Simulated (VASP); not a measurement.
Calculation: PBEsol GGA, VASP's PBE PAW potentials (set 64) (plane waves; VASP 6.6.1).

Input for VASP

KPOINTS:
```
Automatic mesh
0
gamma
 8 8 8
0 0 0
```

POSCAR:
```
InAs
1
   -0.0000000000     2.9149210641     2.9149210641
    2.9149210641    -0.0000000000     2.9149210641
    2.9149210641     2.9149210641     0.0000000000
In As
1 1
Direct
  0.0000000000   0.0000000000   0.0000000000
  0.2500000000   0.2500000000   0.2500000000
```

**INCAR**
```
# general
SYSTEM  = InAs
PREC    = Accurate
ENCUT   = 500   # plane-wave cut-off (eV)
LREAL   = .FALSE.
LASPH   = .TRUE.

# electronic loop
EDIFF   = 1E-6
NELM    = 100
ALGO    = Normal
LMAXMIX = 4

# smearing
ISMEAR  = 0
SIGMA   = 0.05

# functional
GGA     = PS   # PBEsol

# ions
IBRION  = 2   # conjugate gradients
NSW     = 40   # most ionic steps
ISIF    = 3   # ions, shape and volume
EDIFFG  = -0.02   # ionic stop
PSTRESS = 100

# output
LWAVE   = .FALSE.
LCHARG  = .FALSE.
```

POTCAR, in this order: In_d As (PBE.64 set). Program: vasp_std.

Unless said otherwise, spin-orbit coupling is left out, though it shifts the bands of the heavy elements here.

What does the run give for the energy per atom (σ→0, without the pressure–volume term) and band gap (on the k-mesh)?

```json
{
  "energy per atom (σ→0)": "-4.147 eV/atom",
  "band gap (on the k-mesh)": "0.27 eV"
}
```

OSZICAR:
```
...
DAV:   7    -0.829651682498E+01    0.44094E-01   -0.16921E-01  1047   0.510E+00    0.721E-01
DAV:   8    -0.829464217618E+01    0.18746E-02   -0.18210E-02   926   0.202E+00    0.314E-01
DAV:   9    -0.829479411076E+01   -0.15193E-03   -0.11851E-03   978   0.361E-01    0.170E-01
DAV:  10    -0.829486134066E+01   -0.67230E-04   -0.18429E-04  1077   0.283E-01    0.839E-02
DAV:  11    -0.829487776463E+01   -0.16424E-04   -0.65850E-05   892   0.164E-01    0.444E-02
DAV:  12    -0.829487622640E+01    0.15382E-05   -0.84457E-06   887   0.407E-02    0.672E-03
DAV:  13    -0.829487618021E+01    0.46184E-07   -0.17763E-06   839   0.851E-03
   1 F= -.52031586E+01 E0= -.52031586E+01  d E =-.520316E+01
```

With PSTRESS set, F and E0 in the last line of OSZICAR are enthalpies of the two-atom cell: they include the pressure–volume term, which the energy per atom leaves out.

The compound is InAs in the zinc blende structure, held here at a pressure where real InAs has gone over to a denser phase. It was relaxed first under an external pressure of 10 GPa.
